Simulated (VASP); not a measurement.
VASP runs on Li3N (space group P6/mmm) share one base input (PBE GGA, plane waves, VASP's PBE PAW potentials (set 64)) and change the settings named in each case.

### KPOINTS
```
Automatic mesh
0
Gamma
9 9 7
0 0 0
```

### POSCAR
```
Li3N
1.0
  3.6238080000   0.0000000000   0.0000000000
 -1.8119040000   3.1383100000   0.0000000000
  0.0000000000   0.0000000000   3.8696730000
Li N
3 1
Cartesian
  0.0000000000   0.0000000000   1.9348365000
 -0.0000018119   2.0922077128   0.0000000000
  1.8119058119   1.0461022872   0.0000000000
  0.0000000000   0.0000000000   0.0000000000
```

INCAR:
```
! general
SYSTEM  =  Li3N
PREC    =  Accurate
ENCUT   =  400   ! plane-wave cut-off (eV)
LREAL   =  .False.   ! projection in real space or not
LASPH   =  .True.   ! aspherical one-centre terms

! electronic loop
EDIFF   =  1E-6   ! SCF stop (eV)
NELM    =  100   ! most electronic steps
ALGO    =  Normal   ! blocked Davidson

! smearing
ISMEAR  =  0
SIGMA   =  0.02   ! width (eV)

! functional
GGA     =  PE

! ions
ISIF    =  2

! output
LWAVE   =  .False.
LCHARG  =  .False.
```

POTCAR, in this order: Li_sv N (PBE.64 set). Program: vasp_std.

```
change                                                                                                               E(σ→0) (eV/atom)  pressure (GPa)  −TS (eV)
-------------------------------------------------------------------------------------------------------------------  ----------------  --------------  --------
base run                                                                                                                      -3.9131           -6.06    0.0000
IVDW = 11                                                                                                                     -4.0708           -8.68    0.0000
ENCUT = 700                                                                                                                   -3.9089            0.00    0.0000
NBANDS = 71                                                                                                                   -3.9131           -6.06    0.0000
AEXX = 0.25, ENCUT = 280, HFSCREEN = 0.2, ISYM = 3, LHFCALC = .TRUE., PRECFOCK = Fast, KPOINTS 6×6×5 Γ-centred mesh           -4.8669          -22.36    0.0000
SIGMA = 0.8                                                                                                                   -3.9090           -5.97   -0.0522
```
 Energies of different potentials or functionals have different zeros.  The base run's pressure lies -6.06 GPa from that at 700 eV (Pulay error). The hybrid run's cutoff is lower still (280 eV) and its k-mesh coarser, so its pressure of -22.36 GPa carries a large Pulay error too and doesn't show the effect of the functional.

Left out are runs that ran out of time, are held back, or changed the cell or the kind of run, fixed moments of cells without a moment, rows past the twelfth, gaps on odd meshes, pressures of charged cells and columns that move by less than the noise.

The structure comes from a computed database's Li3N entry; how it stands against other phases isn't given here. The cell was not relaxed at this level, its lattice was scaled by up to 2.5 %.
